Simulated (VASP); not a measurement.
Method: PBE GGA, VASP's PBE PAW potentials (set 64) (plane waves; VASP 6.6.1).

A VASP calculation is set up with these files.

POSCAR:
```
Sr(211) slab
10.4258730
  1.0000000114   0.0000000000   0.0000000000
  0.0000000000   0.4082482698   0.0000000000
  0.0000000000   0.0000000000   2.8385974927
Sr
12
Cart
  0.6622506502   0.1020620675   0.7776384061
  0.9978246005   0.3061862024   0.8884483458
  0.3354603112   0.1020620675   1.0075925250
  0.6680499049   0.3061862024   1.1204778261
  0.0016122649   0.1020620675   1.2394924585
  0.3337456324   0.3061862024   1.3623905276
  0.6662543790   0.1020620675   1.4762069651
  0.9983877464   0.3061862024   1.5991050342
  0.3319501065   0.1020620675   1.7181196666
  0.6645397001   0.3061862024   1.8310049677
  0.0021754108   0.1020620675   1.9501491469
  0.3377493611   0.3061862024   2.0609590866
```

**INCAR**
```
SYSTEM = Sr(211) slab
PREC = Normal; ENCUT = 400; LREAL = .False.
LASPH = .True.
EDIFF = 1E-6; NELM = 100; NELMIN = 4
ALGO = Normal; LMAXMIX = 4
ISMEAR = 1; SIGMA = 0.1
GGA = PE
LWAVE = .False.; LCHARG = .False.; LORBIT = 11
LVHAR = .True.
DIPOL = 0.5 0.5 0.5
LDIPOL = .True.; IDIPOL = 3
```

**KPOINTS**
```
Automatic mesh
0
Gamma
3 7 1
0 0 0
```

POTCAR, in this order: Sr_sv (PBE.64 set). Program: vasp_std. Read from the step before: WAVECAR.

Output of the run:

File OSZICAR:
```
       N       E                     dE             d eps       ncg     rms          rms(c)
DAV:   1    -0.174615995363E+02   -0.17462E+02   -0.38928E-03  1496   0.952E-02    0.353E-01
DAV:   2    -0.174622616725E+02   -0.66214E-03   -0.18398E-02  1456   0.202E-01    0.584E-01
DAV:   3    -0.174606222428E+02    0.16394E-02   -0.44923E-03  1296   0.108E-01    0.125E-01
DAV:   4    -0.174606221452E+02    0.97543E-07   -0.31661E-04  1456   0.211E-02    0.623E-02
DAV:   5    -0.174606166740E+02    0.54712E-05   -0.31278E-05  1112   0.687E-03    0.296E-02
DAV:   6    -0.174606163184E+02    0.35563E-06   -0.57587E-06  1112   0.332E-03
   1 F= -.17460616E+02 E0= -.17460395E+02  d E =-.664520E-03
```

File OUTCAR:
```
------------------------ aborting loop because EDIFF is reached ----------------------------------------
  FORCE on cell =-STRESS in cart. coord.  units (eV):
  Direction    XX          YY          ZZ          XY          YZ          ZX
  --------------------------------------------------------------------------------------
  Total       -0.3544420     -0.3781269     -0.3718111      0.0000000      0.0000000      0.3548001
  in kB       -0.4324046     -0.4612992     -0.4535942      0.0000000      0.0000000      0.4328415
  external PRESSURE =      -0.4490993 kB  Pullay stress =       0.0000000 kB
  volume of cell :     1313.30
      direct lattice vectors                 reciprocal lattice vectors
    10.425873118  0.000000000  0.000000000     0.095915228  0.000000000  0.000000000
     0.000000000  4.256344613  0.000000000     0.000000000  0.234943382  0.000000000
     0.000000000  0.000000000 29.594856957     0.000000000  0.000000000  0.033789655
 POSITION                                       TOTAL-FORCE (eV/Angst)
 -----------------------------------------------------------------------------------
      6.90454      1.06409      8.10756        -0.018635      0.000000      0.005900
     10.40319      3.19226      9.26285        -0.003331     -0.000000     -0.013218
      3.49747      1.06409     10.50503        -0.008609     -0.000000      0.024548
      6.96500      3.19226     11.68196        -0.004035     -0.000000      0.015735
      0.01681      1.06409     12.92279         0.010368      0.000000      0.010936
      3.47959      3.19226     14.20411        -0.007409     -0.000000      0.002253
      6.94628      1.06409     15.39075         0.007409     -0.000000     -0.002253
     10.40906      3.19226     16.67207        -0.010368     -0.000000     -0.010936
      3.46087      1.06409     17.91290         0.004035     -0.000000     -0.015735
      6.92841      3.19226     19.08983         0.008609     -0.000000     -0.024548
      0.02268      1.06409     20.33201         0.003331      0.000000      0.013218
      3.52133      3.19226     21.48730         0.018635     -0.000000     -0.005900
 -----------------------------------------------------------------------------------
    total drift:                                0.000000      0.000000      0.000000
  FREE ENERGIE OF THE ION-ELECTRON SYSTEM (eV)
  ---------------------------------------------------
  free  energy   TOTEN  =       -17.4606163184 eV

  energy  without entropy=      -17.4599517981  energy(sigma->0) =      -17.46039481

 total charge

# of ion       s       p       d       tot
------------------------------------------
    1        2.079   5.689   0.105   7.873
    2        2.073   5.696   0.116   7.885
    3        2.068   5.702   0.123   7.893
    4        2.065   5.707   0.138   7.910
    5        2.065   5.708   0.131   7.903
    6        2.065   5.706   0.134   7.905
    7        2.065   5.706   0.134   7.905
    8        2.065   5.708   0.131   7.903
    9        2.065   5.707   0.138   7.910
   10        2.068   5.702   0.123   7.893
   11        2.073   5.696   0.116   7.885
   12        2.079   5.689   0.105   7.873
--------------------------------------------------
tot         24.828  68.416   1.494  94.739
```
(Selected blocks of OUTCAR.)

The cell is a thin slab with vacuum, built from Sr (fcc): (211) face.
